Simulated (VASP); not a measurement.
Computed with RPBE GGA, VASP's PBE PAW potentials (set 64) (plane waves; VASP).

A VASP calculation is set up with these files.

**INCAR**
```
SYSTEM=Gd
PREC=Accurate; ENCUT=520; LREAL=F
LASPH=T
EDIFF=1E-6; NELM=100; ALGO=Normal
LMAXMIX=6
ISMEAR=1; SIGMA=0.1
GGA=RP
IBRION=2; NSW=60; ISIF=3
EDIFFG=-0.01
LWAVE=F; LCHARG=F
```

File KPOINTS:
```
Automatic mesh
0
Gamma
10 10 6
0 0 0
```

POSCAR:
```
Gd
1
    1.8150000000    -3.1436720000     0.0000000000
    1.8150000000     3.1436720000     0.0000000000
    0.0000000000     0.0000000000     5.7800000000
Gd
2
Direct
  0.3333330000   0.6666670000   0.2500000000
  0.6666670000   0.3333330000   0.7500000000
```

POTCAR, in this order: Gd_3 (PBE.64 set). Program: vasp_std.

What VASP printed:

OUTCAR:
```
 ion  position               nearest neighbor table
   1  0.333  0.667  0.250-   2 3.57   2 3.57   2 3.57   2 3.57   2 3.57   2 3.57
   2  0.667  0.333  0.750-   1 3.57   1 3.57   1 3.57   1 3.57   1 3.57   1 3.57
  LATTYP: Found a hexagonal cell.
 ALAT       =     3.6299998132
 C/A-ratio  =     1.5922865833
 Subroutine PRICEL returns:
 Original cell was already a primitive cell.
 Subroutine GETGRP returns: Found 24 space group operations
The static configuration has the point symmetry D_3d.
 The point group associated with its full space group is D_6h.
The dynamic configuration has the point symmetry D_3d.
 Subroutine INISYM returns: Found 24 space group operations
 Subroutine IBZKPT returns following result:
 Found     56 irreducible k-points:

 Following reciprocal coordinates:
            Coordinates               Weight
  0.000000  0.000000  0.000000      1.000000
  0.100000  0.000000  0.000000      6.000000
  0.200000  0.000000  0.000000      6.000000
  0.300000  0.000000  0.000000      6.000000
  0.400000  0.000000  0.000000      6.000000
  0.500000  0.000000  0.000000      3.000000
  0.100000  0.100000  0.000000      6.000000
...
```

### OSZICAR
```
       N       E                     dE             d eps       ncg     rms          rms(c)
DAV:   1     0.388245868878E+02    0.38825E+02   -0.88561E+03  1456   0.122E+03
DAV:   2    -0.662287605626E+01   -0.45447E+02   -0.44455E+02  1581   0.232E+02
DAV:   3    -0.840663119196E+01   -0.17838E+01   -0.16569E+01  1950   0.273E+01
DAV:   4    -0.844074513298E+01   -0.34114E-01   -0.33699E-01  1816   0.382E+00
DAV:   5    -0.844166907564E+01   -0.92394E-03   -0.92393E-03  2143   0.474E-01    0.229E+01
DAV:   6    -0.844803801463E+01   -0.63689E-02   -0.20741E-02  1661   0.121E+00    0.137E+01
DAV:   7    -0.845993690136E+01   -0.11899E-01   -0.38504E-02  1581   0.166E+00    0.212E-01
DAV:   8    -0.845973062350E+01    0.20628E-03   -0.19772E-03  1716   0.332E-01    0.610E-02
DAV:   9    -0.845975095375E+01   -0.20330E-04   -0.21254E-04  1806   0.110E-01    0.366E-02
DAV:  10    -0.845974429746E+01    0.66563E-05   -0.33860E-05  1641   0.413E-02    0.480E-02
DAV:  11    -0.845974697435E+01   -0.26769E-05   -0.57555E-06  1666   0.179E-02    0.161E-03
DAV:  12    -0.845974724851E+01   -0.27417E-06   -0.29123E-07   918   0.423E-03
   1 F= -.84597472E+01 E0= -.84603757E+01  d E =-.845975E+01
       N       E                     dE             d eps       ncg     rms          rms(c)
DAV:   1    -0.864261047938E+01   -0.18286E+00   -0.36429E+00  1456   0.149E+01    0.220E+00
DAV:   2    -0.852536473305E+01    0.11725E+00   -0.22570E-01  1491   0.373E+00    0.102E+00
DAV:   3    -0.847858365677E+01    0.46781E-01   -0.10636E-01  1541   0.236E+00    0.347E-01
DAV:   4    -0.847729956907E+01    0.12841E-02   -0.90576E-03  1783   0.744E-01    0.238E-01
DAV:   5    -0.847734962087E+01   -0.50052E-04   -0.90254E-04  2037   0.178E-01    0.473E-02
DAV:   6    -0.847734790052E+01    0.17204E-05   -0.77399E-05  1847   0.584E-02    0.248E-02
DAV:   7    -0.847734729476E+01    0.60576E-06   -0.35761E-06  1749   0.154E-02
   2 F= -.84773473E+01 E0= -.84777623E+01  d E =-.176000E-01
       N       E                     dE             d eps       ncg     rms          rms(c)
DAV:   1    -0.847766188273E+01   -0.31398E-03   -0.61766E-03  1456   0.608E-01    0.863E-02
DAV:   2    -0.847746244381E+01    0.19944E-03   -0.37737E-04  1476   0.153E-01    0.426E-02
DAV:   3    -0.847738169441E+01    0.80749E-04   -0.19198E-04  1536   0.101E-01    0.144E-02
DAV:   4    -0.847738106110E+01    0.63331E-06   -0.13349E-05  1766   0.289E-02    0.102E-02
DAV:   5    -0.847738311641E+01   -0.20553E-05   -0.13707E-06  1077   0.735E-03    0.159E-03
DAV:   6    -0.847738322012E+01   -0.10371E-06   -0.16923E-07   728   0.258E-03
   3 F= -.84773832E+01 E0= -.84778042E+01  d E =-.176360E-01
       N       E                     dE             d eps       ncg     rms          rms(c)
DAV:   1    -0.848150399500E+01   -0.41209E-02   -0.15524E-01  1456   0.286E+00    0.258E-01
DAV:   2    -0.847958131213E+01    0.19227E-02   -0.24004E-03  1701   0.401E-01    0.157E-01
DAV:   3    -0.847870616042E+01    0.87515E-03   -0.11924E-03  1883   0.269E-01    0.816E-02
DAV:   4    -0.847871459024E+01   -0.84298E-05   -0.18035E-04  1899   0.938E-02    0.452E-02
DAV:   5    -0.847871761928E+01   -0.30290E-05   -0.60175E-06  1916   0.189E-02    0.112E-02
DAV:   6    -0.847871721428E+01    0.40500E-06   -0.31917E-07   758   0.468E-03
   4 F= -.84787172E+01 E0= -.84791680E+01  d E =-.133399E-02
       N       E                     dE             d eps       ncg     rms          rms(c)
DAV:   1    -0.848239242416E+01   -0.36748E-02   -0.17682E-01  1456   0.305E+00    0.270E-01
DAV:   2    -0.848025268375E+01    0.21397E-02   -0.27107E-03  1711   0.427E-01    0.169E-01
DAV:   3    -0.847927127074E+01    0.98141E-03   -0.13349E-03  1863   0.286E-01    0.878E-02
DAV:   4    -0.847928114489E+01   -0.98742E-05   -0.20284E-04  1905   0.995E-02    0.488E-02
DAV:   5    -0.847928450768E+01   -0.33628E-05   -0.67570E-06  1958   0.201E-02    0.124E-02
DAV:   6    -0.847928406215E+01    0.44554E-06   -0.34822E-07   773   0.494E-03
   5 F= -.84792841E+01 E0= -.84797768E+01  d E =-.190084E-02
       N       E                     dE             d eps       ncg     rms          rms(c)
DAV:   1    -0.847935009829E+01   -0.65591E-04   -0.32396E-03  1456   0.413E-01    0.363E-02
DAV:   2    -0.847931075055E+01    0.39348E-04   -0.49718E-05  1726   0.574E-02    0.227E-02
DAV:   3    -0.847929315320E+01    0.17597E-04   -0.24221E-05  1891   0.381E-02    0.119E-02
DAV:   4    -0.847929346818E+01   -0.31498E-06   -0.35465E-06  1286   0.133E-02
   6 F= -.84792935E+01 E0= -.84797926E+01  d E =-.191025E-02
       N       E                     dE             d eps       ncg     rms          rms(c)
DAV:   1    -0.847929880904E+01   -0.56558E-05   -0.30458E-04  1456   0.127E-01    0.114E-02
DAV:   2    -0.847929491328E+01    0.38958E-05   -0.46801E-06  1686   0.176E-02    0.658E-03
DAV:   3    -0.847929328688E+01    0.16264E-05   -0.22175E-06  1444   0.116E-02    0.344E-03
DAV:   4    -0.847929334934E+01   -0.62457E-07   -0.38540E-07   728   0.471E-03
   7 F= -.84792933E+01 E0= -.84797944E+01  d E =-.191013E-02
       N       E                     dE             d eps       ncg     rms          rms(c)
DAV:   1    -0.847950696491E+01   -0.21368E-03   -0.46978E-03  1456   0.529E-01    0.766E-02
DAV:   2    -0.847936431070E+01    0.14265E-03   -0.26949E-04  1486   0.128E-01    0.367E-02
DAV:   3    -0.847930803046E+01    0.56280E-04   -0.12486E-04  1561   0.815E-02    0.128E-02
DAV:   4    -0.847930535739E+01    0.26731E-05   -0.12423E-05  1816   0.274E-02    0.866E-03
DAV:   5    -0.847930383468E+01    0.15227E-05   -0.87074E-07   728   0.633E-03    0.100E-03
DAV:   6    -0.847930380015E+01    0.34530E-07   -0.21942E-07   728   0.298E-03
   8 F= -.84793038E+01 E0= -.84798121E+01  d E =-.104508E-04
```

### OUTCAR
```
------------------------ aborting loop because EDIFF is reached ----------------------------------------
  FORCE on cell =-STRESS in cart. coord.  units (eV):
  Direction    XX          YY          ZZ          XY          YZ          ZX
  --------------------------------------------------------------------------------------
  Total       -0.0073547     -0.0073547     -0.0015151      0.0000000      0.0000000      0.0000000
  in kB       -0.1703068     -0.1703068     -0.0350832      0.0000000      0.0000000      0.0000000
  external PRESSURE =      -0.1252323 kB  Pullay stress =       0.0000000 kB
  volume of cell :       69.19
      direct lattice vectors                 reciprocal lattice vectors
     1.861687014 -3.224536263  0.000000000     0.268573609 -0.155061057  0.000000000
     1.861687014  3.224536263 -0.000000000     0.268573609  0.155061057  0.000000000
    -0.000000000  0.000000000  5.762885745     0.000000000  0.000000000  0.173524176
 POSITION                                       TOTAL-FORCE (eV/Angst)
 -----------------------------------------------------------------------------------
      1.86169      1.07485      1.44072         0.000000     -0.000000      0.000000
      1.86169     -1.07485      4.32216        -0.000000      0.000000      0.000000
 -----------------------------------------------------------------------------------
    total drift:                                0.000000      0.000120     -0.000010
  FREE ENERGIE OF THE ION-ELECTRON SYSTEM (eV)
  ---------------------------------------------------
  free  energy   TOTEN  =        -8.4793038001 eV

  energy  without entropy=       -8.4808288177  energy(sigma->0) =       -8.47981214

 reached required accuracy - stopping structural energy minimisation
```
(Selected blocks of OUTCAR.)

**CONTCAR**
```
Gd
   1.00000000000000
     1.8616870137642543   -3.2245362631223125    0.0000000000000000
     1.8616870137642543    3.2245362631223125   -0.0000000000000000
    -0.0000000000000000    0.0000000000000000    5.7628857446359438
  Gd
     2
Direct
     0.3333330000000032    0.6666669999999968    0.2500000000000000
     0.6666669999999968    0.3333330000000032    0.7500000000000000
```

The 4f electrons are frozen in the core of the lanthanide potential, so 4f levels and their magnetism are missing. The run is also not spin-polarised, whereas real Gd is ferromagnetic at low temperature. Energy and stress use the plane-wave basis of the starting cell.

The metal is Gd in the hcp structure. This run relaxes it. Symmetry was kept, so distortions that lower it aren't found.
